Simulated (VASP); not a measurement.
Level of theory: rev-vdW-DF2, VASP's PBE PAW potentials (set 64) (plane waves; VASP 6.6.1).

A VASP calculation is set up with these files.

### INCAR
```
SYSTEM  =  MnAs
PREC  =  Accurate; ENCUT  =  520; LREAL  =  .False.
LASPH  =  .True.
EDIFF  =  1E-6; NELM  =  100; ALGO  =  Normal
LMAXMIX  =  4
ISMEAR  =  1; SIGMA  =  0.1
GGA  =  MK; LUSE_VDW  =  .True.; AGGAC  =  0.0
PARAM1  =  0.1234568; PARAM2  =  0.7114; ZAB_VDW  =  -1.8867
MAGMOM  =  2*2.7 2*-0.1
ISPIN  =  2
IBRION  =  2; NSW  =  60; ISIF  =  3
EDIFFG  =  -0.02
LWAVE  =  .False.; LCHARG  =  .False.; LORBIT  =  10
```

**POSCAR**
```
MnAs
1
    1.8135260532    -3.1411188025     0.0000000000
    1.8135260532     3.1411188025     0.0000000000
    0.0000000000    -0.0000000000     5.4375144326
Mn As
2 2
Direct
  0.0000000000   0.0000000000   0.5000000000
  0.0000000000   0.0000000000   0.0000000000
  0.3333330000   0.6666670000   0.2500000000
  0.6666670000   0.3333330000   0.7500000000
```

### KPOINTS
```
Automatic
0
Gamma
  9 9 5
0 0 0
```

POTCAR, in this order: Mn_pv As (PBE.64 set). Program: vasp_std.

Problem. Estimate the energy per atom (σ→0), cell moment, band gap (on the k-mesh).

Solution. 
- energy per atom (σ→0) = -4.987 eV/atom
- cell moment = 5.39 μB
- band gap (on the k-mesh) = none (metal, semimetal or under 0.01 eV)

OSZICAR:
```
...
DAV:  10    -0.199486042391E+02   -0.54119E-02   -0.17977E-02  3859   0.967E-01    0.678E-01
DAV:  11    -0.199488559761E+02   -0.25174E-03   -0.32665E-03  4086   0.527E-01    0.274E-01
DAV:  12    -0.199488771810E+02   -0.21205E-04   -0.65017E-04  4132   0.249E-01    0.925E-02
DAV:  13    -0.199488607241E+02    0.16457E-04   -0.93125E-05  3858   0.737E-02    0.308E-02
DAV:  14    -0.199488611306E+02   -0.40648E-06   -0.21877E-05  3966   0.328E-02    0.194E-02
DAV:  15    -0.199488583843E+02    0.27463E-05   -0.18949E-06  2760   0.136E-02    0.533E-03
DAV:  16    -0.199488581391E+02    0.24516E-06   -0.37819E-07  1850   0.487E-03
   1 F= -.19948858E+02 E0= -.19949000E+02  d E =-.199489E+02  mag=     5.3926
```

The compound is MnAs in the NiAs type structure. It was relaxed first, which changed the volume by -9 %. The start is the result of an earlier pass.
